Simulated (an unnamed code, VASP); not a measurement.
## Cross-check of Os (linear Os chain) between VASP and the unnamed code

Wanted: the spread between two codes on one cell, functional and k mesh. The structure shown is the end of the unnamed-code relaxation below.

Program: the unnamed code. Level of theory: plane waves, with VASP 6.6.1 beside it; PBE. Results are calculated unless marked as measured.

**1. The starting structure**

The cell holds 1 atom: 1 Os. Cell: a = 7.500 Å, b = 7.500 Å, c = 2.243 Å, α = 90.0°, β = 90.0°, γ = 90.0°. Vacuum lies along a and b. The structure's axis is c.

**2. The unnamed code: relaxation, PBE**

The unnamed code runs on its default PAW (the set named soft_2) files.

This run makes the geometry at which the two programs are then compared.

input.yaml

```yaml
crystal:
  lattice:
    - [7.5, 0.0, 0.0]
    - [0.0, 7.5, 0.0]
    - [0.0, 0.0, 2.6784]
  atoms:
    - { symbol: Os, position: [0.5, 0.5, 0.0], spin: 1.5 }
magnetization:
  spin_polarized: true
kpoints:
  mp_grid: { grid: [1, 1, 30] }
scf:
  occupations: { method: fermi_dirac, width: 0.05 }
hamiltonian:
  xc: pbe
relax:
  cell: { fix: [a, b, alpha, beta, gamma] }
  max_steps: 60
```

On the command line:

```bash
$ dft run input.yaml --threads 4 --pin off --max-ram 8192MiB --backend cpu --events-out ev --progress --plain --runs-dir out
```

Numbers of over 12 decimals in the logs are rounded to 6 here.

Log:

```text
Engine: dft, aarch64-unknown-linux-gnu
Pseudopotentials: kind: paw
Pseudopotential: Os, paw, valence charge 16, recommended cutoff 420 eV (normal), Os.paw
Functional definition: PBE
  parameter kappa = 0.804
  parameter beta = 0.066725
  exchange = pbe_x(kappa = kappa, mu = beta*pi^2/3)
  correlation = pbe_c(beta = beta)
Crystal: 1 atoms, lattice volume = 150.660 Å³
Basis set: ecut = 420 eV, 3009 PW (Γ), exchange–correlation on 108×108×36 points (8 copies of the dense FFT grid, shifted against one another)
Bands: 13, of which v1, the nominal top of the filled ones, is band 8 counted from 1 (7 counted from 0)
Symmetry: 16 space group operations
Space group: P4/mmm (ITA 123), of the structure as read, at distance tolerance 5.3e-5 Å
Magnetic group: BNS 123.339 (UNI 999), of the structure as read, at distance tolerance 5.3e-5 Å
k-points: 16 of 30
Non-local potential: Os, projectors of the file, l = 0: 3, l = 1: 2, l = 2: 2, l = 3: 1
PAW form: soft (Blöchl's): semilocal exchange-correlation on the pseudo side does not see the compensation charge
PAW one-centre angular grid: Os, 590 points (default); XC on 64 Gauss nodes
Initial density: superposition of atomic densities (neutral atoms: chi_scale 0, normalization atom)
Starting moments: Σ|m| = 1.5 μB on 1 of 1 site
Initial wavefunctions: pseudopotential atomic-orbital guess
Functional: x = pbe(κ = 0.804, μ = 0.219515), c = pbe(β = 0.066725)
iter 1 solved again at ethr=9.52e-4 eV; its pass at ethr=3.10e-3 eV (dr2=1.52e-1 eV) is discarded
SCF iter   1: F=—  HF=-11378.372527 eV  |F-HF|=—  |Δ(HF+E_count)|=         —  Δρ=1.26e-2 (↑1.26e-2 ↓1.26e-2)  dr2=1.55e-1  dr2_m=1.95e-1  M=1.804 μB ∫|m|=1.805 μB  β_m=0.30  ethr=9.52e-4  ⟨swp⟩=1.0  Hψ=2948  notcnv=0
Mixer restart at iter 1: flushing history
preconditioner: auto → LDOS  [metal: Δε(μ)=0.020 eV  Ē_g=5.087 eV  σ=0.050 eV  W_gap=0.10  n_scr=20 (ndim 8)  ℏωp=8.6 eV  f_vac=0.656  D(μ)=3.67/eV (n_scr^D=20)]
spin=Collinear: LDOS preconditioning applied to the charge; magnetization (m = ρ↑ − ρ↓) channel mixes plain (no charge-response kernel on spin).
SCF iter   2: F=—  HF=-11378.656697 eV  |F-HF|=—  |Δ(HF+E_count)|=         —  Δρ=1.73e-2 (↑1.28e-2 ↓1.73e-2)  dr2=9.83e-2  dr2_m=2.98e-1  M=2.476 μB ∫|m|=2.478 μB  β_m=1.00  ethr=9.52e-4  ⟨swp⟩=2.1  Hψ=532  notcnv=0
Mixer restart at iter 2: flushing history
SCF iter   3: F=—  HF=-11378.719939 eV  |F-HF|=—  |Δ(HF+E_count)|=   6.32e-2  Δρ=2.18e-3 (↑2.05e-3 ↓2.18e-3)  dr2=1.80e-2  dr2_m=2.17e-3  M=2.495 μB ∫|m|=2.499 μB  β_m=0.30  ethr=3.13e-4  ⟨swp⟩=3.1  Hψ=1038  notcnv=0
SCF iter   4: F=—  HF=-11378.724158 eV  |F-HF|=—  |Δ(HF+E_count)|=   4.22e-3  Δρ=1.74e-3 (↑1.31e-3 ↓1.74e-3)  dr2=8.83e-3  dr2_m=1.32e-3  M=2.525 μB ∫|m|=2.529 μB  β_m=0.55  ethr=1.13e-4  ⟨swp⟩=2.0  Hψ=593  notcnv=0
SCF iter   5: F=—  HF=-11378.732137 eV  |F-HF|=—  |Δ(HF+E_count)|=   7.98e-3  Δρ=1.40e-3 (↑7.99e-4 ↓1.40e-3)  dr2=1.94e-3  dr2_m=1.08e-3  M=2.591 μB ∫|m|=2.594 μB  β_m=0.74  ethr=5.52e-5  ⟨swp⟩=2.2  Hψ=697  notcnv=0  defer=2
SCF iter   6: F=—  HF=-11378.735812 eV  |F-HF|=—  |Δ(HF+E_count)|=   3.67e-3  Δρ=8.50e-4 (↑2.37e-4 ↓8.50e-4)  dr2=2.96e-4  dr2_m=3.33e-4  M=2.639 μB ∫|m|=2.643 μB  β_m=0.89  ethr=1.21e-5  ⟨swp⟩=2.0  Hψ=800  notcnv=0  defer=3
SCF iter   7: F=—  HF=-11378.736778 eV  |F-HF|=—  |Δ(HF+E_count)|=   9.66e-4  Δρ=4.87e-4 (↑8.41e-5 ↓4.87e-4)  dr2=1.20e-4  dr2_m=9.66e-5  M=2.644 μB ∫|m|=2.648 μB  β_m=0.94  ethr=1.85e-6  ⟨swp⟩=2.0  Hψ=813  notcnv=0  defer=3
SCF iter   8: F=—  HF=-11378.737088 eV  |F-HF|=—  |Δ(HF+E_count)|=   3.10e-4  Δρ=1.22e-4 (↑1.22e-4 ↓1.21e-4)  dr2=3.58e-5  dr2_m=1.07e-5  M=2.641 μB ∫|m|=2.645 μB  β_m=0.95  ethr=7.51e-7  ⟨swp⟩=2.0  Hψ=752  notcnv=0  defer=3
SCF iter   9: F=—  HF=-11378.737081 eV  |F-HF|=—  |Δ(HF+E_count)|=   6.82e-6  Δρ=5.22e-5 (↑3.02e-5 ↓5.22e-5)  dr2=3.26e-6  dr2_m=1.49e-6  M=2.640 μB ∫|m|=2.644 μB  β_m=0.97  ethr=2.24e-7  ⟨swp⟩=2.0  Hψ=695  notcnv=0  defer=3
SCF iter  10: F=—  HF=-11378.737080 eV  |F-HF|=—  |Δ(HF+E_count)|=   4.04e-7  Δρ=4.33e-5 (↑1.20e-5 ↓4.33e-5)  dr2=8.16e-7  dr2_m=7.61e-7  M=2.640 μB ∫|m|=2.644 μB  β_m=0.99  ethr=2.04e-8  ⟨swp⟩=2.1  Hψ=682  notcnv=0  defer=3
SCF iter  11: F=—  HF=-11378.737082 eV  |F-HF|=—  |Δ(HF+E_count)|=   1.38e-6  Δρ=1.13e-5 (↑2.28e-6 ↓1.13e-5)  dr2=5.40e-8  dr2_m=4.32e-8  M=2.640 μB ∫|m|=2.644 μB  β_m=0.87  ethr=5.10e-9  ⟨swp⟩=2.0  Hψ=700  notcnv=0  defer=3
SCF iter  12: F=—  HF=-11378.737082 eV  |F-HF|=—  |Δ(HF+E_count)|=   1.52e-8  Δρ=7.26e-6 (↑8.15e-7 ↓7.26e-6)  dr2=2.12e-8  dr2_m=1.83e-8  M=2.640 μB ∫|m|=2.644 μB  β_m=0.93  ethr=3.38e-10  ⟨swp⟩=2.0  Hψ=1366  notcnv=0
SCF iter  13: F=-11378.737082 eV  HF=-11378.737082 eV  |F-HF|=8.88e-10  |Δ(HF+E_count)|=   5.60e-8  Δρ=1.37e-6 (↑7.69e-8 ↓1.37e-6)  dr2=7.79e-10  dr2_m=6.34e-10  M=2.640 μB ∫|m|=2.644 μB  ethr=1.33e-10  ⟨swp⟩=3.7  Hψ=1090  notcnv=0
SCF 1 converged in 13 iterations: F = -11378.737082 eV  dr2 = 7.79e-10
[...]
relax step   7: F+E_penalty+E_count = -11379.60096735 eV  Δ(F+E_penalty+E_count) = -1.322e-3 eV  max|allowed force component| = 0.000e0 eV/Å  Δτ_max = 0.0000 Å  P = -0.127 GPa  Ω = 126.244 Å³  energy of the carried Pulay correction = +8.391e-4 eV  fix = [a, b, alpha, beta, gamma]  reactions: a -0.145, b -0.145 GPa  (12 SCF iters, accepted)
[...]
relax step   8: F+E_penalty+E_count = -11379.60098779 eV  Δ(F+E_penalty+E_count) = -2.044e-5 eV  max|allowed force component| = 0.000e0 eV/Å  Δτ_max = 0.0000 Å  P = -0.096 GPa  Ω = 126.179 Å³  energy of the carried Pulay correction = +8.415e-4 eV  fix = [a, b, alpha, beta, gamma]  reactions: a -0.145, b -0.145 GPa  (7 SCF iters, dr2 threshold 2.08e-8 eV, accepted)
[...]
relax step   9: F+E_penalty+E_count = -11379.59982341 eV  Δ(F+E_penalty+E_count) = +1.164e-3 eV  max|allowed force component| = 0.000e0 eV/Å  Δτ_max = 0.0000 Å  P = -0.096 GPa  Ω = 126.179 Å³  fix = [a, b, alpha, beta, gamma]  reactions: a -0.144, b -0.144 GPa  stress off target by 1.25e-3 GPa on what of the cell is left free  SCF on the basis re-selected at this cell (its energy is not comparable with the rows above)  (8 SCF iters)
basis re-selected at this cell: Δ(F+E_penalty+E_count) = +1.164e-3 eV, ΔP = -0.001 GPa vs the last step (what re-selecting the basis moved, of the pressure what is left beyond the Pulay correction that the steps carried, after the strain that the cell walked since its last selection, with what the two solves' SCF thresholds leave and, on support functions, any second-order correction that the steps lacked; it is no measure of the basis error at this ecutwfc). The dense FFT grid was sized anew with the basis: this SCF ran on 54×54×15 points, the steps before it on 54×54×18, so part of this shift can come from that change (see relax.cell in the input reference). [rest of the remark cut]
SCF converged after 8 iterations
Magnetization: 0.0000 μB (8.0000 up, 8.0000 down)
Absolute magnetization: 0.0000 μB (∫|ρ↑−ρ↓|, with the PAW one-centre terms)
Spin contamination: 0.0000 ħ² per cell (⟨S²⟩ above its minimum at these occupations)
Per-site moments (μB) at R_I (Å): [(2.658364027771176e-7, 0.925311)]
Free energy (F): -11379.599823 eV
Harris-Foulkes:  -11379.599823 eV  (|F-HF|=7.28e-12)
Internal energy: -11379.579400 eV  (E = F + TS)
E sigma→0 (E₀):  -11379.589612 eV
Entropy (-TS):   -0.020424 eV (-20.424 meV/atom)
Fermi energy:    -1.917093 eV
--- Per-component energies (eV) ---
  E_band       = -489.645845
  E_kinetic    = 561.054697
  E_local      = -4048.185800  (includes V_loc(G=0)·N_el)
  E_nonlocal   = 0.079251
  E_hartree    = 1742.766520
  E_xc         = -262.296664
  E_vxc        = -277.835237  (∫ρ·V_xc dr)
  E_paw        = -9012.357903  (= ΣΔE_a)
  E_vpaw       = -210.291730  (= ΣTr[D̂ρ^β])
  E_aug_tail   = -0.000070  (compensation charges beyond the density's cutoff)
  E_ewald      = -360.639430
  E_smearing   = -0.020424  (= −TS)
  E_closure    = -0.000000  (closes the sum)
  Σ components = -11379.599823   (vs F -11379.599823, Δ=0.00e0)
--- Forces (eV/Å), atoms counted from 1 ---
  atom   1  Os     0.00000000    -0.00000000     0.00000000
  max |Σ_I F_I| component: 2.52e-29 eV/Å
--- Stress (GPa, compression-positive) ---
       -0.143900       0.000000       0.000000
        0.000000      -0.143900       0.000000
        0.000000       0.000000      -0.001249
  P = ⅓ Tr σ = -0.0963 GPa (-0.963 kbar)
--- Relaxed structure (8 steps of the walk, 7 accepted, 1 SCFs on fresh bases) ---
  F+E_penalty+E_count = -11379.59982341 eV   max|allowed force component| = 0.000e0 eV/Å   (the final SCF, on the basis selected at the relaxed cell)
  cell:  # Å, volume = 126.1787 Å³
    - [7.5, 0.0, 0.0]
    - [0.0, 7.5, 0.0]
    - [0.0, 0.0, 2.243177]
  atoms:
    - { symbol: Os, position: [0.5, 0.5, 0.0] }
```

The job ended after 13 s (4 threads of Arm Neoverse V2, shared host).

In the SCF lines HF is the Harris–Foulkes energy and dr2 the Hartree energy of the density residual, in eV; the loop may stop once dr2 is under the threshold and the program's other checks hold. Hψ counts applications of the Hamiltonian.

**3. VASP: single point, PBE**

The same cell, functional, mesh and smearing now go to VASP, with its own data sets.

Lines of VASP's logs that name or quote its potential files are left out.

INCAR

```
SYSTEM = Os
PREC = Accurate
ENCUT = 600
EDIFF = 1E-06
NELM = 200
ISMEAR = -1
SIGMA = 0.05
LREAL = .FALSE.
ALGO = Normal
GGA = PE
NBANDS = 10
ISPIN = 2
MAGMOM = 0
LASPH = .TRUE.
LMAXMIX = 4
LORBIT = 11
LWAVE = .FALSE.
LCHARG = .FALSE.
ISIF = 2
GGA_COMPAT = .FALSE.
```

POSCAR

```
Os
1.0
    7.5000000000      0.0000000000      0.0000000000
    0.0000000000      7.5000000000      0.0000000000
    0.0000000000      0.0000000000      2.2431774790
Os
1
Direct
    0.5000000000      0.5000000000      0.0000000000
```

KPOINTS

```
Automatic mesh
0
Gamma
1 1 30
0 0 0
```

The projector-augmented-wave data sets are Os (PBE family, release 64).

On the command line:

```bash
$ mpirun -np 1 vasp_std
```

Log:

```text
[banner, memory and clock lines left out]
running    1 mpi-ranks, on    1 nodes
 distrk:  each k-point on    1 cores,    1 groups
 distr:  one band on    1 cores,    1 groups

 POSCAR found type information on POSCAR Os
 POSCAR found :  1 types and       1 ions
 LDA part: xc-table for (Slater+PW92), standard interpolation
 POSCAR, INCAR and KPOINTS ok, starting setup
 FFT: planning ... GRIDC
 FFT: planning ... GRID_SOFT
 FFT: planning ... GRID
 WAVECAR not read
 entering main loop
       N       E                     dE             d eps       ncg     rms          rms(c)
DAV:   1     0.424231449087E+02    0.42423E+02   -0.27647E+03   640   0.622E+02
DAV:   2    -0.307199129656E+01   -0.45495E+02   -0.40210E+02  1004   0.124E+02
DAV:   3    -0.654854766648E+01   -0.34766E+01   -0.33365E+01   768   0.366E+01
DAV:   4    -0.658626579834E+01   -0.37718E-01   -0.37670E-01   714   0.462E+00
DAV:   5    -0.658659860962E+01   -0.33281E-03   -0.33280E-03   744   0.359E-01    0.694E+00
DAV:   6    -0.640056301929E+01    0.18604E+00   -0.49177E-01   764   0.391E+00    0.357E+00
DAV:   7    -0.636803696639E+01    0.32526E-01   -0.52279E-02   692   0.140E+00    0.980E-01
DAV:   8    -0.636485823088E+01    0.31787E-02   -0.34822E-03   708   0.406E-01    0.805E-02
DAV:   9    -0.636476676042E+01    0.91470E-04   -0.46354E-04   746   0.124E-01    0.336E-02
DAV:  10    -0.636476442438E+01    0.23360E-05   -0.39737E-05   688   0.512E-02    0.149E-02
DAV:  11    -0.636476659225E+01   -0.21679E-05   -0.44699E-06   680   0.202E-02    0.922E-03
DAV:  12    -0.636476651459E+01    0.77661E-07   -0.11182E-05   644   0.142E-02    0.380E-03
DAV:  13    -0.636476824764E+01   -0.17330E-05   -0.87214E-07   644   0.603E-03    0.223E-03
DAV:  14    -0.636476897663E+01   -0.72899E-06   -0.24765E-07   676   0.368E-03
   1 F= -.63647690E+01 E0= -.63548503E+01  d E =-.198373E-01  mag=    -0.0000
```

Hardware: 1 MPI rank of Intel Xeon Platinum 8488C (Sapphire Rapids), shared host.

Parts of OUTCAR (step 3):

```text
ion  position               nearest neighbor table
   1  0.500  0.500  0.000-

  LATTYP: Found a simple tetragonal cell.
 ALAT       =     7.5000000000
 C/A-ratio  =     0.2990903305

 Subroutine GETGRP returns: Found 16 space group operations
 (whereof 16 operations were pure point group operations)

The static configuration has the point symmetry D_4h.

 Found     16 irreducible k-points:

   k-points           NKPTS =     16   k-points in BZ     NKDIM =     16   number of bands    NBANDS=     10

   dimension x,y,z NGX =    60 NGY =   60 NGZ =   18
   dimension x,y,z NGXF=   120 NGYF=  120 NGZF=   36

   ENCUT  =  600.0 eV  44.10 Ry    6.64 a.u.  14.98 14.98  4.48*2*pi/ulx,y,z

   NELECT =       8.0000    total number of electrons

 k-points in reciprocal lattice and weights: Automatic mesh
   0.00000000  0.00000000  0.00000000       0.033
   0.00000000  0.00000000  0.03333333       0.067
   0.00000000  0.00000000  0.06666667       0.067
   0.00000000  0.00000000  0.10000000       0.067
   0.00000000  0.00000000  0.13333333       0.067
   0.00000000  0.00000000  0.16666667       0.067
   0.00000000  0.00000000  0.20000000       0.067
   0.00000000  0.00000000  0.23333333       0.067
   0.00000000  0.00000000  0.26666667       0.067
[...]
0.00000000  0.00000000  0.46666667       0.067
   0.00000000  0.00000000  0.50000000       0.033

 average (electrostatic) potential at core
       1 -55.5672

 E-fermi :  -3.7664

 spin component 1
 k-point     1 :       0.0000    0.0000    0.0000
  band No.  band energies     occupation
      1     -10.7187      1.00000
      2      -6.1127      1.00000
      3      -5.2600      1.00000
      4      -5.2508      1.00000
      5      -1.0931      0.00000
      6      -1.0931      0.00000
      7      -0.3283      0.00000
      8      -0.3283      0.00000
      9       1.0922      0.00000
    ...

 k-point     2 :       0.0000    0.0000    0.0333
  band No.  band energies     occupation
      1     -10.6078      1.00000
      2      -6.0850      1.00000
      3      -5.2422      1.00000
      4      -5.2331      1.00000
      5      -1.3381      0.00000
      6      -1.3381      0.00000
      7      -0.1631      0.00000
      8      -0.1631      0.00000
      9       1.1246      0.00000
    ...

 k-point     3 :       0.0000    0.0000    0.0667
  band No.  band energies     occupation
      1     -10.2781      1.00000
      2      -6.0021      1.00000
      3      -5.1892      1.00000
      4      -5.1804      1.00000
      5      -1.8464      0.00000
      6      -1.8464      0.00000
      7       0.1243      0.00000
      8       0.1243      0.00000
      9       1.2215      0.00000
    ...

 k-point     4 :       0.0000    0.0000    0.1000
  band No.  band energies     occupation
      1      -9.7373      1.00000
      2      -5.8647      1.00000
      3      -5.1024      1.00000
      4      -5.0940      1.00000
      5      -2.4671      0.00000
      6      -2.4671      0.00000
      7       0.4279      0.00000
      8       0.4279      0.00000
      9       1.3831      0.00000
    ...

 k-point     5 :       0.0000    0.0000    0.1333
  band No.  band energies     occupation
      1      -8.9987      1.00000
      2      -5.6743      1.00000
      3      -4.9840      1.00000
      4      -4.9761      1.00000
      5      -3.1489      0.00000
      6      -3.1489      0.00000
      7       0.7499      0.00000
      8       0.7499      0.00000
      9       1.6092      0.00000
    ...

 k-point     6 :       0.0000    0.0000    0.1667
  band No.  band energies     occupation
    ...
      2      -5.4328      1.00000
      3      -4.8373      1.00000
      4      -4.8301      1.00000
      5      -3.8569      0.85954
      6      -3.8569      0.85954
      7       1.1038      0.00000
      8       1.1038      0.00000
      9       1.9000      0.00000
     10       3.2265      0.00000

  Total       -0.1167106     -0.1167106     -0.6641690      0.0000000     -0.0000000      0.0000000
  in kB       -1.4819534     -1.4819534     -8.4334061      0.0000000     -0.0000000      0.0000000
  external PRESSURE =      -3.7991043 kB  Pullay stress =       0.0000000 kB

  energy-cutoff  :      600.00
  volume of cell :      126.18
      direct lattice vectors                 reciprocal lattice vectors
     7.500000000  0.000000000  0.000000000     0.133333333  0.000000000  0.000000000
     0.000000000  7.500000000  0.000000000     0.000000000  0.133333333  0.000000000
     0.000000000  0.000000000  2.243177479     0.000000000  0.000000000  0.445796202

 POSITION                                       TOTAL-FORCE (eV/Angst)
 -----------------------------------------------------------------------------------
      3.75000      3.75000      0.00000         0.000000      0.000000      0.000000
 -----------------------------------------------------------------------------------
    total drift:                                0.000000      0.000000     -0.000000

  FREE ENERGIE OF THE ION-ELECTRON SYSTEM (eV)
  ---------------------------------------------------
  free  energy   TOTEN  =        -6.3647689766 eV

  energy  without entropy=       -6.3449316950  energy(sigma->0) =       -6.35485034

 total charge
# of ion       s       p       d       tot
------------------------------------------
    1        0.718   0.276   6.059   7.052

 magnetization (x)
# of ion       s       p       d       tot
------------------------------------------
    1        0.000   0.000  -0.000  -0.000

[... 6 further parts left out ...]
```

**4. Comparison**

Known differences besides the potentials themselves: the data sets hold 16 valence electrons in the unnamed code (on its default PAW (the set named soft_2) files) and 8 in VASP; the cutoff is 420 eV in the unnamed code and 600 eV in VASP; the unnamed code's pressure holds a Pulay correction, VASP's none. Total energies have different zeros and are not compared.

Compared:

| quantity | unnamed code | VASP | difference |
| --- | --- | --- | --- |
| pressure (GPa) | -0.10 | -0.38 | +0.28 |

**5. Summary of results**

```
difference in pressure (single point, PBE) : 0.28 GPa
```

In words: The difference in pressure is 0.28 GPa (single point, PBE), within the 1 GPa picked in this series as the mark of a large difference. The data sets hold unlike numbers of valence electrons (16 in the unnamed code and 8 in VASP), so part of the differences may come from the potentials. Such differences can come from data sets, numerical settings and the points named under the comparisons, not from the functional's error against experiment.

[Lines on the potential files, build, host, timing and source positions are cut from VASP's logs without a mark.]

[Logs are printed without paths, hosts, clocks, repeated set-up lines and the standing remarks that a program may print on its own settings, such as how far it seeks lower states.]

[Hosts, paths, dates, database ids (printed as entryN), source tags and the programs' standing remarks are cut or masked in the printed files.]

[VASP runs that did not converge can be left out without a line of their own.]
